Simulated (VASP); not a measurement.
These are PBE GGA, VASP's PBE PAW potentials (set 64) (plane waves; VASP) values and carry that method's errors.

Input for VASP

**KPOINTS**
```
Automatic
0
Gamma
  2 2 2
0 0 0
```

### INCAR
```
# general
SYSTEM   =  GaCuSe2
PREC     =  Accurate
ENCUT    =  300   # plane-wave cut-off (eV)
LREAL    =  F   # projection in real space or not
LASPH    =  T

# electronic loop
EDIFF    =  1E-6
NELM     =  100
ALGO     =  Normal   # blocked Davidson
LMAXMIX  =  4   # l cut-off of mixed one-centre charges

# smearing
ISMEAR   =  -1
SIGMA    =  0.136   # width (eV)

# functional
GGA      =  PE   # PBE

# ions
ISIF     =  2

# output
LWAVE    =  F
LCHARG   =  F
```

File POSCAR:
```
GaCuSe2
1.0
 -2.7503850000   2.7503850000   5.4540660000
  2.7503850000  -2.7503850000   5.4540660000
  2.7503850000   2.7503850000  -5.4540660000
Ga Cu Se
2 2 4
Cartesian
  2.7503850000   0.0000000000   2.7270330000
  0.0000000000   0.0000000000   5.4540660000
 -0.0000000000   2.7503850000   2.7270330000
  0.0000000000   0.0000000000   0.0000000000
  1.3751925000   1.3543995894  -1.3635165000
  1.3543995894   4.1255775000   1.3635165000
  1.3751925000   1.3959854106   4.0905495000
  1.3959854106  -1.3751925000   6.8175825000
```

POTCAR, in this order: Ga_d Cu Se (PBE.64 set). Program: vasp_std.

What VASP printed:

OSZICAR:
```
       N       E                     dE             d eps       ncg     rms          rms(c)
DAV:   1     0.576715670691E+03    0.57672E+03   -0.23332E+04   360   0.159E+03
DAV:   2     0.626342230491E+02   -0.51408E+03   -0.50019E+03   344   0.443E+02
DAV:   3    -0.265280832160E+02   -0.89162E+02   -0.86394E+02   455   0.172E+02
DAV:   4    -0.321265592847E+02   -0.55985E+01   -0.55178E+01   472   0.427E+01
DAV:   5    -0.323548860674E+02   -0.22833E+00   -0.22796E+00   480   0.843E+00    0.132E+01
DAV:   6    -0.327278304061E+02   -0.37294E+00   -0.40451E+01   464   0.931E+01    0.971E+00
DAV:   7    -0.303950117561E+02    0.23328E+01   -0.94912E+00   448   0.685E+01    0.394E+00
DAV:   8    -0.306622866768E+02   -0.26727E+00   -0.48267E+00   536   0.247E+01    0.371E+00
DAV:   9    -0.305191193558E+02    0.14317E+00   -0.12623E+00   488   0.186E+01    0.612E-01
DAV:  10    -0.305198204013E+02   -0.70105E-03   -0.91558E-02   520   0.482E+00    0.219E-01
DAV:  11    -0.305210517159E+02   -0.12313E-02   -0.13457E-02   504   0.156E+00    0.136E-01
DAV:  12    -0.305208981636E+02    0.15355E-03   -0.17563E-03   512   0.725E-01    0.278E-02
DAV:  13    -0.305209252287E+02   -0.27065E-04   -0.16449E-04   472   0.109E-01    0.222E-02
DAV:  14    -0.305209309409E+02   -0.57122E-05   -0.14358E-04   456   0.201E-01    0.161E-02
DAV:  15    -0.305209265194E+02    0.44214E-05   -0.26528E-05   456   0.956E-02    0.397E-03
DAV:  16    -0.305209268733E+02   -0.35383E-06   -0.31388E-06   312   0.170E-02
   1 F= -.30520927E+02 E0= -.30497005E+02  d E =-.478435E-01
```

**OUTCAR**
```
------------------------ aborting loop because EDIFF is reached ----------------------------------------
  FORCE on cell =-STRESS in cart. coord.  units (eV):
  Direction    XX          YY          ZZ          XY          YZ          ZX
  --------------------------------------------------------------------------------------
  Total        7.5800099      7.5800099      7.0201813      0.0000000     -0.0000000      0.0000000
  in kB       73.5890153     73.5890153     68.1540308      0.0000000     -0.0000000      0.0000000
  external PRESSURE =      71.7773538 kB  Pullay stress =       0.0000000 kB
  volume of cell :      165.03
      direct lattice vectors                 reciprocal lattice vectors
    -2.750385000  2.750385000  5.454066000     0.000000000  0.181792731  0.091674725
     2.750385000 -2.750385000  5.454066000     0.181792731  0.000000000  0.091674725
     2.750385000  2.750385000 -5.454066000     0.181792731  0.181792731  0.000000000
 POSITION                                       TOTAL-FORCE (eV/Angst)
 -----------------------------------------------------------------------------------
      2.75039     -0.00000      2.72703        -0.000000      0.000000      0.000000
      0.00000      0.00000      5.45407         0.000000      0.000000     -0.000000
     -0.00000      2.75039      2.72703         0.000000      0.000000     -0.000000
      0.00000      0.00000      0.00000        -0.000000      0.000000     -0.000000
      1.37519      1.35440     -1.36352         0.000000     -0.192096     -0.000000
      1.35440      4.12558      1.36352        -0.192096      0.000000     -0.000000
      1.37519      1.39599      4.09055        -0.000000      0.192096      0.000000
      1.39599     -1.37519      6.81758         0.192096      0.000000      0.000000
 -----------------------------------------------------------------------------------
    total drift:                                0.000010      0.000010      0.000025
  FREE ENERGIE OF THE ION-ELECTRON SYSTEM (eV)
  ---------------------------------------------------
  free  energy   TOTEN  =       -30.5209268733 eV

  energy  without entropy=      -30.4730834085  energy(sigma->0) =      -30.49700514
```
(Selected blocks of OUTCAR.)

At this cut-off the stress carries a Pulay error, which pulls relaxed volumes low.

The structure is the chalcopyrite phase from a computed database's GaCuSe2 entry, with its cell scaled to a compressed volume, hence the large positive pressure; how it stands against other phases isn't given here. The cell was not relaxed at this level. The Fermi smearing is wide for the small gap that PBE gives here (0.46 eV on this mesh, far below the real one): it partly fills the conduction band at Γ, which gives the entropy term in the energy. The k-mesh is coarse (spacing up to 0.81 per Å, 2π included), so the numbers may not be converged in it. The run is one of a series of settings (KPOINTS 2×2×2 Γ-centred mesh against the base run), some of them coarse on purpose.
